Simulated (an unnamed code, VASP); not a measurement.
# ZnSiTe3 (perovskite type (invented)): VASP beside the unnamed code, part 2 of 2

One calculation is typed for both programs; each brings its own data sets. How far apart do they land? The cell is generated by rule, not measured, and may not be a known phase. The cell is taken from a series of runs on this material, whose earlier steps may have relaxed, scaled, displaced or heated it; both programs get it as it stands.

VASP 6.6.1 and the unnamed code.

So far: The structure; VASP: relaxation of cell and atoms, PBEsol.

## 3. The unnamed code: relaxation of cell and atoms, PBEsol

Level of this step: the unnamed code beside VASP: Kohn-Sham DFT, plane waves, PBEsol (unnamed code).

The unnamed code runs on its default PAW (the set named soft_2) files.

The same cell, functional, mesh and smearing now go to the unnamed code, which takes its cutoff from its data sets.

input.yaml

```yaml
crystal:
  lattice:
    - [5.22, 0.0, 0.0]
    - [0.0, 5.22, 0.0]
    - [0.0, 0.0, 5.22]
  atoms:
    - { symbol: Zn, position: [0.0, 0.0, 0.0] }
    - { symbol: Si, position: [0.5, 0.5, 0.5] }
    - { symbol: Te, position: [0.5, 0.5, 0.0] }
    - { symbol: Te, position: [0.5, 0.0, 0.5] }
    - { symbol: Te, position: [0.0, 0.5, 0.5] }
kpoints:
  mp_grid: { grid: [8, 8, 8] }
hamiltonian:
  xc: pbesol
scf:
  occupations: { method: gaussian, width: 0.1 }
output:
  forces: true
  stress: true
  eigenvalues: true
  write_density: true
  write_potential: true
  elf: true
  volumetric_format: npy
relax:
  adjacent_minimum: "off"
  f_tol: 0.005
  max_steps: 80
  cell: { stress_tol: 0.05 }
```

Command:

```sh
$ dft run input.yaml --threads 4 --pin off --max-ram 9216MiB --backend cpu --events-out ev --progress --plain --runs-dir out
```

Numbers of over 12 decimals in the logs are rounded to 6 here.

Output:

```text
Engine: dft, aarch64-unknown-linux-gnu
Pseudopotentials: kind: paw
Pseudopotential: Zn, paw, valence charge 12, recommended cutoff 420 eV (normal), Zn.paw
Pseudopotential: Si, paw, valence charge 4, recommended cutoff 420 eV (normal), Si.paw
Pseudopotential: Te, paw, valence charge 16, recommended cutoff 420 eV (normal), Te.paw
Functional definition: PBEsol
  exchange = pbesol_x
  correlation = pbesol_c
Crystal: 5 atoms, lattice volume = 142.237 Å³
Basis set: ecut = 420 eV, 2801 PW (Γ), exchange–correlation on 72×72×72 points (8 copies of the dense FFT grid, shifted against one another)
Bands: 39, of which v1, the nominal top of the filled ones, is band 32 counted from 1 (31 counted from 0)
Symmetry: 48 space group operations
Space group: Pm-3m (ITA 221), of the structure as read, at distance tolerance 5.2e-5 Å
k-points: 35 of 512
Non-local potential: Zn, projectors of the file, l = 0: 2, l = 1: 2, l = 2: 3, l = 3: 1
Non-local potential: Si, projectors of the file, l = 0: 2, l = 1: 2, l = 2: 2
Non-local potential: Te, projectors of the file, l = 0: 2, l = 1: 2, l = 2: 2, l = 3: 2
PAW form: soft (Blöchl's): semilocal exchange-correlation on the pseudo side does not see the compensation charge
PAW frozen core: Zn, regenerated for the run's functional, and the local potential with it (the file was generated under x = pbe(κ = 0.804, μ = 0.219515), c = pbe(β = 0.066725))
PAW frozen core: Si, regenerated for the run's functional, and the local potential with it (the file was generated under x = pbe(κ = 0.804, μ = 0.219515), c = pbe(β = 0.066725))
PAW frozen core: Te, regenerated for the run's functional, and the local potential with it (the file was generated under x = pbe(κ = 0.804, μ = 0.219515), c = pbe(β = 0.066725))
PAW one-centre angular grid: Zn, 590 points (default); XC on 64 Gauss nodes
PAW one-centre angular grid: Si, 110 points (default); XC on 64 Gauss nodes
PAW one-centre angular grid: Te, 590 points (default); XC on 64 Gauss nodes
Initial density: superposition of atomic densities (neutral atoms: chi_scale 0, normalization atom), corrected by the library's trained network
Initial wavefunctions: pseudopotential atomic-orbital guess
Functional: x = pbesol(κ = 0.804, μ = 0.123457), c = pbesol(β = 0.046)
SCF iter   1: F=—  HF=-24604.476435 eV  |F-HF|=—  |Δ(HF+E_count)|=         —  Δρ=4.04e-3  dr2=7.12e-2  ethr=1.77e-3  ⟨swp⟩=7.7  Hψ=6129  notcnv=0  defer=3
preconditioner: auto → Kerker (q_TF=auto, 2.388 Å⁻¹)  [metal: Δε(μ)=0.050 eV  Ē_g=8.494 eV  σ=0.100 eV  W_gap=0.28  n_scr=26 (ndim 8)  ℏωp=18.2 eV  f_vac=0.002  D(μ)=2.18/eV (n_scr^D=6)]
SCF iter   2: F=—  HF=-24604.464030 eV  |F-HF|=—  |Δ(HF+E_count)|=   1.24e-2  Δρ=2.45e-3  dr2=2.91e-2  ethr=1.11e-4  ⟨swp⟩=1.0  Hψ=1646  notcnv=0  defer=7
SCF iter   3: F=—  HF=-24604.457240 eV  |F-HF|=—  |Δ(HF+E_count)|=   6.79e-3  Δρ=4.65e-4  dr2=5.72e-4  ethr=4.54e-5  ⟨swp⟩=2.1  Hψ=1547  notcnv=0  defer=7
SCF iter   4: F=—  HF=-24604.457218 eV  |F-HF|=—  |Δ(HF+E_count)|=   2.14e-5  Δρ=2.74e-4  dr2=1.51e-4  ethr=8.94e-7  ⟨swp⟩=2.1  Hψ=2426  notcnv=0  defer=7
SCF iter   5: F=—  HF=-24604.457140 eV  |F-HF|=—  |Δ(HF+E_count)|=   7.88e-5  Δρ=1.19e-4  dr2=2.85e-5  ethr=2.36e-7  ⟨swp⟩=2.0  Hψ=2422  notcnv=0  defer=7
SCF iter   6: F=—  HF=-24604.457117 eV  |F-HF|=—  |Δ(HF+E_count)|=   2.24e-5  Δρ=1.22e-4  dr2=1.43e-5  ethr=4.45e-8  ⟨swp⟩=2.2  Hψ=1835  notcnv=0  defer=10
SCF iter   7: F=—  HF=-24604.457111 eV  |F-HF|=—  |Δ(HF+E_count)|=   6.59e-6  Δρ=1.89e-5  dr2=8.49e-7  ethr=2.24e-8  ⟨swp⟩=2.0  Hψ=1699  notcnv=0  defer=10
SCF iter   8: F=-24604.457111 eV  HF=-24604.457111 eV  |F-HF|=1.89e-8  |Δ(HF+E_count)|=   5.90e-8  Δρ=6.57e-6  dr2=8.15e-8  ethr=1.56e-10  ⟨swp⟩=13.3  Hψ=10794  notcnv=0
SCF 1 converged in 8 iterations: F = -24604.457111 eV  dr2 = 8.15e-8
  greatest PAW one-centre occupation: 0.998 electrons in one spin orbital (limit 2), on the Te atom at site 4 (counted from 0), in its partial waves of l = 2
relax step   1: F+E_penalty+E_count = -24604.45711066 eV  Δ(F+E_penalty+E_count) = +0.000e0 eV  max|allowed force component| = 2.319e-29 eV/Å  Δτ_max = 0.0000 Å  P = -0.512 GPa  Ω = 142.237 Å³  (8 SCF iters, dr2 threshold 1.00e-7 eV, accepted)
[...]
relax step   2: F+E_penalty+E_count = -24604.46005278 eV  Δ(F+E_penalty+E_count) = -2.942e-3 eV  max|allowed force component| = 3.609e-30 eV/Å  Δτ_max = 0.0000 Å  P = +0.030 GPa  Ω = 140.516 Å³  energy of the carried Pulay correction = +3.261e-4 eV  (5 SCF iters, dr2 threshold 5.00e-7 eV, accepted)
[...]
relax step   3: F+E_penalty+E_count = -24604.45974902 eV  Δ(F+E_penalty+E_count) = +3.038e-4 eV  max|allowed force component| = 8.415e-30 eV/Å  Δτ_max = 0.0000 Å  P = +0.031 GPa  Ω = 140.516 Å³  stress off target by 3.05e-2 GPa  SCF on the basis re-selected at this cell (its energy is not comparable with the rows above)  (7 SCF iters)
basis re-selected at this cell: Δ(F+E_penalty+E_count) = +3.038e-4 eV, ΔP = +0.000 GPa vs the last step (what re-selecting the basis moved, of the pressure what is left beyond the Pulay correction that the steps carried, after the strain that the cell walked since its last selection, with what the two solves' SCF thresholds leave and, on support functions, any second-order correction that the steps lacked; it is no m [...]
SCF converged after 7 iterations
Free energy (F): -24604.459749 eV
Harris-Foulkes:  -24604.459749 eV  (|F-HF|=1.09e-11)
Internal energy: -24604.446459 eV  (E = F + TS)
E sigma→0 (E₀):  -24604.453104 eV
Entropy (-TS):   -0.013290 eV (-2.658 meV/atom)
Fermi energy:    7.784035 eV
--- Per-component energies (eV) ---
  E_band       = -784.825769
  E_kinetic    = 713.296645
  E_local      = -5658.345657  (includes V_loc(G=0)·N_el)
  E_nonlocal   = -281.625559
  E_hartree    = 3195.899479
  E_xc         = -558.599371
  E_vxc        = -409.129733  (∫ρ·V_xc dr)
  E_paw        = -16044.497634  (= ΣΔE_a)
  E_vpaw       = -1540.819713  (= ΣTr[D̂ρ^β])
  E_aug_tail   = -0.000804  (compensation charges beyond the density's cutoff)
  E_ewald      = -5972.526920
  E_core_change = 1.953361  (= ΣΔE_core)
  E_smearing   = -0.013290  (= −TS)
  E_closure    = -0.000000  (closes the sum)
  Σ components = -24604.459749   (vs F -24604.459749, Δ=0.00e0)
--- Forces (eV/Å), atoms counted from 1 ---
  atom   1  Zn     0.00000000    -0.00000000    -0.00000000
  atom   2  Si    -0.00000000     0.00000000     0.00000000
  atom   3  Te     0.00000000     0.00000000    -0.00000000
  atom   4  Te    -0.00000000     0.00000000     0.00000000
  atom   5  Te     0.00000000    -0.00000000    -0.00000000
  max |Σ_I F_I| component: 7.89e-30 eV/Å
--- Stress (GPa, compression-positive) ---
        0.030505       0.000000      -0.000000
        0.000000       0.030505       0.000000
       -0.000000       0.000000       0.030505
  P = ⅓ Tr σ = 0.0305 GPa (0.305 kbar)
--- Band table (eV; the first three rows and the last of 35) ---
  k-point 0: bands = [... 28 lower, 7.1439, 7.1439, 7.1439, 7.1551, 7.1551, 7.1551, 11.6038, 11.6038, ... 3 higher]
  k-point 1: bands = [... 28 lower, 6.8973, 6.8973, 7.0333, 7.1808, 7.1808, 7.8940, 11.6434, 12.0234, ... 3 higher]
  k-point 2: bands = [... 28 lower, 6.3778, 6.3778, 6.7943, 7.2590, 7.2590, 8.7703, 11.6019, 11.7474, ... 3 higher]
  k-point 34: bands = [... 28 lower, 6.8779, 6.8779, 9.0110, 9.0110, 9.0110, 9.1851, 9.1851, 9.1851, ... 3 higher]
--- Relaxed structure (2 steps of the walk, 2 accepted, 1 SCFs on fresh bases) ---
  F+E_penalty+E_count = -24604.45974902 eV   max|allowed force component| = 8.415e-30 eV/Å   (the final SCF, on the basis selected at the relaxed cell)
  cell:  # Å, volume = 140.5157 Å³
    - [5.198862, 0, 0.0]
    - [0, 5.198862, 0.0]
    - [0, 0.0, 5.198862]
  atoms:
    - { symbol: Zn, position: [0, 0, 0] }
    - { symbol: Si, position: [0.5, 0.5, 0.5] }
    - { symbol: Te, position: [0.5, 0.5, 0] }
    - { symbol: Te, position: [0.5, 0, 0.5] }
    - { symbol: Te, position: [0, 0.5, 0.5] }
```

The job ended after 10 s (4 threads of Arm Neoverse V2, shared host; peak memory 0.57 GiB).

Reading the cycles: dr2 is the Hartree energy of the density residual (eV), the measure of convergence; HF is the Harris–Foulkes estimate of the energy, which meets the free energy F at convergence.

## 4. Comparison

Known differences besides the potentials themselves: the data sets hold 64 valence electrons in the unnamed code (on its default PAW (the set named soft_2) files) and 34 in VASP; the cutoff is 420 eV in the unnamed code and 500 eV in VASP; the unnamed code makes its cores anew for this functional, VASP keeps those of its PBE data sets; the unnamed code adds a Pulay correction to the stress that steers its cell, VASP none. Total energies have different zeros and are not compared.

Both answers:

```csv
quantity,unnamed code,VASP,difference
volume (Å³),140.52,140.94,-0.30 %
"edge a after relaxation, in the typed setting (Å)",5.199,5.204,-0.10 %
```

## 5. What came out

```
difference in volume (relaxation of cell and atoms, PBEsol) : -0.30 %
```

In words: The difference in volume is -0.30 % (relaxation of cell and atoms, PBEsol), within the 1.2 % picked in this series as the mark of a large difference, as far as the stopping tolerances let one tell. The data sets hold unlike numbers of valence electrons (64 in the unnamed code and 34 in VASP), so part of the differences may come from the potentials. How closely two codes agree says nothing of how well the functional describes the real material.

[Lines on the potential files, build, host, timing and source positions are cut from VASP's logs without a mark.]

[Logs are printed without paths, hosts, clocks, repeated set-up lines and the standing remarks that a program may print on its own settings, such as how far it seeks lower states.]

[Hosts, paths, dates, database ids (printed as entryN), source tags and the programs' standing remarks are cut or masked in the printed files.]

[VASP runs that did not converge can be left out without a line of their own.]
